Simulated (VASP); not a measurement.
# Si2MoN4 in VASP: work function with PBE+D3(BJ)

Aim: the work function of Si2MoN4 with PBE+D3(BJ).

Everything below comes from runs of VASP 6.6.1. Logs are shortened: lines on timing, memory, paths and dates and some standing lists are left out, and cuts for length are marked.

### Step 1. Starting point

The cell holds a slab with vacuum, 7 atoms: a = 2.776 Å, b = 2.776 Å, c = 28.433 Å, α = 90.00°, β = 90.00°, γ = 120.00°.

The cell was built by a generator and needn't be a form met in nature.

### Step 2. Work function, PBE+D3(BJ)

Input file INCAR:

```
SYSTEM = Si2MoN4
PREC = Accurate
ENCUT = 520
EDIFF = 1E-6
ISMEAR = 0
SIGMA = 0.04
LREAL = .FALSE.
LASPH = .TRUE.
NELM = 80
ALGO = Normal
ISIF = 2
LWAVE = .FALSE.
LCHARG = .TRUE.
LDIPOL = .TRUE.
IDIPOL = 3
DIPOL = 0.5 0.5 0.500
GGA = PE
IVDW = 12
LELF = .TRUE.
LVHAR = .TRUE.
LVACPOTAV = .TRUE.
```

Input file KPOINTS:

```
Automatic mesh
0
G
  15 15 1
  0 0 0
```

Input file POSCAR:

```
Si2MoN4                                 
1.0
    2.7760588100      0.0000000000      0.0000000000
   -1.3880294100      2.4041373900      0.0000000000
    0.0000000000      0.0000000000     28.4332588800
  N               Si              Mo            
     4     2     1
Direct
     0.3333330000000032    0.6666669999999968    0.3740984458214920
     0.0000000000000000    0.0000000000000000    0.4549274646744777
     0.0000000000000000    0.0000000000000000    0.5450725353255224
     0.3333330000000032    0.6666669999999968    0.6259015541785079
     0.0000000000000000    0.0000000000000000    0.3940181003421477
     0.0000000000000000    0.0000000000000000    0.6059818996578523
     0.6666659999999993    0.3333340000000007    0.5000000000000000
```

Potentials or basis: VASP PAW PBE potentials, release 64 (N, Si, Mo_sv).

Started as:

```
> cat potpaw_PBE.64/N/POTCAR potpaw_PBE.64/Si/POTCAR potpaw_PBE.64/Mo_sv/POTCAR > POTCAR
> mpirun -np 1 vasp_std > vasp.out
```

OUTCAR:

```text
SYSTEM = Si2MoN4
   PREC = Accurate
   ENCUT = 520
   EDIFF = 1E-6
   ISMEAR = 0
   LREAL = .FALSE.
   LASPH = .TRUE.
   NELM = 80
   ISIF = 2
   GGA = PE
   IVDW = 12
 IVDW          = 12

 ion  position               nearest neighbor table
   1  0.333  0.667  0.374-   5 1.70   5 1.70   5 1.70
   2  0.000  0.000  0.455-   5 1.73   7 2.05   7 2.05   7 2.05
   3  0.000  0.000  0.545-   6 1.73   7 2.05   7 2.05   7 2.05
   4  0.333  0.667  0.626-   6 1.70   6 1.70   6 1.70
   5  0.000  0.000  0.394-   1 1.70   1 1.70   1 1.70   2 1.73
   6  0.000  0.000  0.606-   4 1.70   4 1.70   4 1.70   3 1.73
   7  0.667  0.333  0.500-   2 2.05   3 2.05   2 2.05   3 2.05   2 2.05   3 2.05

  LATTYP: Found a hexagonal cell.
 ALAT       =     2.7760588100
 C/A-ratio  =    10.2423114300

  Lattice vectors:

 A1 = (   2.7760588100,   0.0000000000,   0.0000000000)
 A2 = (  -1.3880294100,   2.4041373900,   0.0000000000)
 A3 = (   0.0000000000,   0.0000000000,  28.4332588800)

Analysis of symmetry for initial positions (statically):
=====================================================================
 Subroutine PRICEL returns:
 Original cell was already a primitive cell.

 Routine SETGRP: Setting up the symmetry group for a
 hexagonal supercell.

 Subroutine GETGRP returns: Found 12 space group operations
 (whereof 12 operations were pure point group operations)
 out of a pool of 24 trial point group operations.

The static configuration has the point symmetry D_3h.

Analysis of symmetry for dynamics (positions and initial velocities):
=====================================================================
 Subroutine PRICEL returns:
 Original cell was already a primitive cell.

 Routine SETGRP: Setting up the symmetry group for a
 hexagonal supercell.

 Subroutine GETGRP returns: Found 12 space group operations
 (whereof 12 operations were pure point group operations)
 out of a pool of 24 trial point group operations.

The dynamic configuration has the point symmetry D_3h.

 Subroutine INISYM returns: Found 12 space group operations
 (whereof 12 operations are pure point group operations),
 and found     1 'primitive' translations

----------------------------------------------------------------------------------------

                                     Primitive cell

  volume of cell :     189.7643

  direct lattice vectors                    reciprocal lattice vectors
     2.776058810  0.000000000  0.000000000     0.360222916  0.207974804  0.000000000
    -1.388029410  2.404137390  0.000000000     0.000000000  0.415949606  0.000000000
     0.000000000  0.000000000 28.433258880     0.000000000  0.000000000  0.035170080

  length of vectors
     2.776058810  2.776058759 28.433258880     0.415949598  0.415949606  0.035170080

  position of ions in fractional coordinates (direct lattice)
     0.333333000  0.666667000  0.374098446
     0.000000000  0.000000000  0.454927465
     0.000000000  0.000000000  0.545072535
     0.333333000  0.666667000  0.625901554
     0.000000000  0.000000000  0.394018100
     0.000000000  0.000000000  0.605981900
     0.666666000  0.333334000  0.500000000

  ion indices of the primitive-cell ions
   primitive index   ion index
                 1           1
                 2           2
                 3           3
                 4           4
                 5           5
                 6           6
                 7           7

----------------------------------------------------------------------------------------

 KPOINTS: Automatic mesh

Automatic generation of k-mesh.
 Grid dimensions read from file:
 generate k-points for:   15   15    1

 Generating k-lattice:

  Cartesian coordinates                     Fractional coordinates (reciprocal lattice)
     0.024014861  0.013864987  0.000000000     0.066666667 -0.000000000  0.000000000
     0.000000000  0.027729974  0.000000000     0.000000000  0.066666667  0.000000000
     0.000000000  0.000000000  0.035170080     0.000000000  0.000000000  1.000000000

  Length of vectors
     0.027729973  0.027729974  0.035170080

  Shift w.r.t. Gamma in fractional coordinates (k-lattice)
     0.000000000  0.000000000  0.000000000

 Subroutine IBZKPT returns following result:
 ===========================================

 Found     27 irreducible k-points:

 Following reciprocal coordinates:
            Coordinates               Weight
  0.000000  0.000000  0.000000      1.000000
  0.066667  0.000000  0.000000      6.000000
  0.133333 -0.000000  0.000000      6.000000
  0.200000 -0.000000  0.000000      6.000000
  0.266667 -0.000000  0.000000      6.000000
  0.333333 -0.000000  0.000000      6.000000
[... 16 lines left out ...]
  0.333333  0.200000  0.000000     12.000000
  0.400000  0.200000  0.000000      6.000000
 [... further k-points ...]
   k-points           NKPTS =     27   k-points in BZ     NKDIM =     27   number of bands    NBANDS=     25
   number of dos      NEDOS =    301   number of ions     NIONS =      7
   total plane-waves  NPLWV = 124416
   dimension x,y,z NGX =    24 NGY =   24 NGZ =  216
   dimension x,y,z NGXF=    48 NGYF=   48 NGZF=  432
   ions per type =               4   2   1
   NGX,Y,Z   is equivalent  to a cutoff of  14.37, 14.37, 12.63 a.u.
   NGXF,Y,Z  is equivalent  to a cutoff of  28.75, 28.75, 25.26 a.u.
 SYSTEM =  Si2MoN4
   PREC   = accura    normal or accurate (medium, high low for compatibility)
   ISTART =      0    job   : 0-new  1-cont  2-samecut
   ICHARG =      2    charge: 1-file 2-atom 10-const
   ISPIN  =      1    spin polarized calculation?
   LNONCOLLINEAR =      F non collinear calculations
   LSORBIT =      F    spin-orbit coupling
   LASPH  =      T    aspherical Exc in radial PAW
   ENCUT  =  520.0 eV  38.22 Ry    6.18 a.u.   5.16  5.16 52.87*2*pi/ulx,y,z
   NELM   =     80;   NELMIN=  2; NELMDL= -5     # of ELM steps
   EDIFF  = 0.1E-05   stopping-criterion for ELM
   LREAL  =      F    real-space projection
   EDIFFG = 0.1E-04   stopping-criterion for IOM
   NSW    =      0    number of steps for IOM
   IBRION =     -1    ionic relax: 0-MD 1-quasi-New 2-CG
   NFREE  =      0    steps in history (QN), initial steepest desc. (CG)
   ISIF   =      2    stress and relaxation
   ISYM   =      2    0-nonsym 1-usesym 2-fastsym
   POTIM  = 0.5000    time-step for ionic-motion
   TEBEG  =    0.0;   TEEND  =   0.0 temperature during run
   PSTRESS=    0.0 pullay stress
   NELECT =      42.0000    total number of electrons
   NUPDOWN=      -1.0000    fix difference up-down
   EMIN   =  10.00;   EMAX   =-10.00  energy-range for DOS
   EFERMI =   0.00;   METHOD = LEGACY
   ISMEAR =     0;   SIGMA  =   0.04  broadening in eV -4-tet -1-fermi 0-gaus
   EFERMI_NEDOS =   21; number of points for ismear=-14 and -15
   IALGO  =     38    algorithm
   IMIX   =      4    mixing-type and parameters
     AMIX     =   0.40;   BMIX     =  1.00
     AMIX_MAG =   1.60;   BMIX_MAG =  1.00
  volume/ion in A,a.u.               =      27.11       182.94
  Fermi-wavevector in a.u.,A,eV,Ry     =   0.990269  1.871337 13.342311  0.980632
  Thomas-Fermi vector in A             =   2.121927
   LORBIT       =      0    0 simple, 1 ext, 2 COOP (PROOUT), +10 PAW based schemes
   GGA     = PE    functional components
   LHFCALC =     F    Hartree Fock is set to
   AEXX    =    0.0000 exact exchange contribution
   IVDW    =    12    specifies the selected vdW correction
   LEPSILON=     F    determine dielectric tensor
   LRPA    =     F    only Hartree local field effects (RPA)
 non-spin polarized calculation
 Gauss-broadening in eV      SIGMA  =   0.04
  energy-cutoff  :      520.00
  volume of cell :      189.76
 maximum number of plane-waves:      5143
 NGX is ok and might be reduce to    24
   NGX = 11   NGY = 11   NGZ =105

 dipolmoment           0.000000      0.000000      0.000000 electrons x Angstroem

 number of electron      42.0000011 magnetization

 dipolmoment           0.000000      0.000000     -0.000000 electrons x Angstroem

 Free energy of the ion-electron system (eV)
  ---------------------------------------------------
  ext. energy  EPLUGINS =         0.00000000
  ---------------------------------------------------
  free energy    TOTEN  =       -61.00135716 eV

  energy without entropy =      -61.00135716  energy(sigma->0) =      -61.00135716

 E-fermi :  -0.2693     XC(G=0):  -4.5771

 val. band max:       -0.5714561588   @ k =   0.3333   0.3333   0.0000
 cond. band min:       2.1771292374   @ k =   0.3333   0.3333   0.0000
 fundamental gap:      2.7485853962
 Fermi energy:        -0.2693084624

 k-point     1 :       0.0000    0.0000    0.0000
  band No.  band energies     occupation
      1     -61.5840      2.00000
      2     -35.7929      2.00000
      3     -35.0958      2.00000
      4     -35.0958      2.00000
      5     -19.7571      2.00000
      6     -19.6720      2.00000
[... 17 lines left out ...]
     24       3.2377      0.00000
     25       3.2378      0.00000

 k-point     2 :       0.0667    0.0000    0.0000
  band No.  band energies     occupation
      1     -61.5752      2.00000
      2     -35.7800      2.00000
      3     -35.1594      2.00000
      4     -35.1093      2.00000
      5     -19.6741      2.00000
      6     -19.5923      2.00000
[... 17 lines left out ...]
     24       3.1875      0.00000
     25       3.3686      0.00000

 k-point     3 :       0.1333   -0.0000    0.0000
  band No.  band energies     occupation
      1     -61.5504      2.00000
      2     -35.7431      2.00000
      3     -35.3364      2.00000
      4     -35.1470      2.00000
      5     -19.4288      2.00000
      6     -19.3566      2.00000
[... 552 lines left out ...]
 k-point    23 :       0.3333    0.2000    0.0000
  band No.  band energies     occupation
      1     -61.3691      2.00000
      2     -36.2791      2.00000
      3     -35.6732      2.00000
      4     -35.4715      2.00000
      5     -16.7484      2.00000
      6     -16.7268      2.00000
[... 17 lines left out ...]
     24       4.0659      0.00000
     25       4.5885      0.00000

 k-point    24 :       0.4000    0.2000    0.0000
  band No.  band energies     occupation
      1     -61.3618      2.00000
      2     -36.3055      2.00000
      3     -35.7039      2.00000
      4     -35.4604      2.00000
      5     -16.5443      2.00000
      6     -16.5237      2.00000
[... 17 lines left out ...]
     24       3.9343      0.00000
     25       4.5017      0.00000

 [... further k-points ...]

------------------------ aborting loop because EDIFF is reached ----------------------------------------

 Edisp (eV)   -1.99492

 E8    (eV) :    -0.7861

  FORCE on cell =-STRESS in cart. coord.  units (eV):
  Direction    XX          YY          ZZ          XY          YZ          ZX
  --------------------------------------------------------------------------------------
  -------------------------------------------------------------------------------------
  Total      13.96253    13.96253    -0.09033    -0.00000     0.00000     0.00000
  in kB     117.88545   117.88544    -0.76269    -0.00000     0.00000     0.00000
  external pressure =       78.34 kB  Pullay stress =        0.00 kB

 VOLUME and BASIS-vectors are now :
 -----------------------------------------------------------------------------
  energy-cutoff  :      520.00
  volume of cell :      189.76
      direct lattice vectors                 reciprocal lattice vectors
     2.776058810  0.000000000  0.000000000     0.360222916  0.207974804  0.000000000
    -1.388029410  2.404137390  0.000000000     0.000000000  0.415949606  0.000000000
     0.000000000  0.000000000 28.433258880     0.000000000  0.000000000  0.035170080

 POSITION                                       TOTAL-FORCE (eV/Angst)
 -----------------------------------------------------------------------------------
     -0.00000      1.60276     10.63684        -0.000000      0.000000     -0.000567
      0.00000      0.00000     12.93507        -0.000000      0.000000      0.003179
      0.00000      0.00000     15.49819        -0.000000     -0.000000     -0.003179
     -0.00000      1.60276     17.79642        -0.000000      0.000000      0.000567
      0.00000      0.00000     11.20322        -0.000000      0.000000      0.001346
      0.00000      0.00000     17.23004        -0.000000     -0.000000     -0.001346
      1.38803      0.80138     14.21663         0.000000      0.000000      0.000000
 -----------------------------------------------------------------------------------
    total drift:                                0.006214     -0.003582      0.000000

  FREE ENERGIE OF THE ION-ELECTRON SYSTEM (eV)
  ---------------------------------------------------
  free  energy   TOTEN  =       -62.9962762545 eV

  energy  without entropy=      -62.9962762545  energy(sigma->0) =      -62.99627625

 vacuum level on the upper side and lower side of the slab         5.315         5.315
```

Run time: 2.4 min. Hardware: 1 thread of Intel Xeon Platinum 8488C (Sapphire Rapids), shared host; peak memory 0.42 GiB.

What came out:

```yaml
Free_energy: -62.9963 eV
Largest_force: 0.003 eV/Å
Band_gap_on_the_k_mesh: 2.75 eV, direct
Dispersion_energy_per_atom: -0.285 eV
Ionisation_potential_of_the_upper_face: 5.89 eV
```

Forces in eV/Å, atoms in the order of the input:
```
N    0.000  0.000 -0.001
N    0.000  0.000  0.003
N    0.000  0.000 -0.003
N    0.000  0.000  0.001
Si   0.000  0.000  0.001
Si   0.000  0.000 -0.001
Mo   0.000  0.000  0.000
```

Levels at points of the mesh, in eV from the valence-band top:
| k point | band 18 | band 19 | band 20 | band 21 | band 22 | band 23 | band 24 | band 25 |
| --- | --- | --- | --- | --- | --- | --- | --- | --- |
| (0.00, 0.00, 0.00) | -2.41 | -2.02 | -2.02 | -0.16 | 3.15 | 3.15 | 3.81 | 3.81 |
